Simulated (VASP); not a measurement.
A cell of TlCl (CsCl type) near equilibrium:

```yaml
crystal:
  lattice:
    - [3.76766, 0.00000, 0.00000]
    - [0.00000, 3.76766, 0.00000]
    - [0.00000, 0.00000, 3.76766]
  atoms:
    - { symbol: Tl, position: [0.00000, 0.00000, 0.00000] }
    - { symbol: Cl, position: [0.50000, 0.50000, 0.50000] }
```

Method: PBEsol GGA, VASP's PBE PAW potentials (set 64) (plane waves; VASP).

Unless said otherwise, spin-orbit coupling is left out, though it shifts the bands of the heavy elements here.

```tsv
run	ΔE (meV/atom)	σxx	σyy	σzz	largest shear component, with its sign (GPa)	gap (eV)
as it is	0.0	-0.02	-0.02	-0.02	0.00	1.80
after one change	17.2	-2.15	-2.15	-2.15	0.00	2.03
```
Stress is in GPa, positive when the cell is compressed; gaps are those on the k-mesh, and 0.00 means metallic.

Q: Which change was made?
A. uniaxial strain of -1.5 % along z
B. isotropic strain of +3.0 %
C. biaxial strain of -4.0 % in the xy plane
D. uniaxial strain of -1.0 % along x

A: B, isotropic strain of +3.0 %

The compound is TlCl in the CsCl type structure.
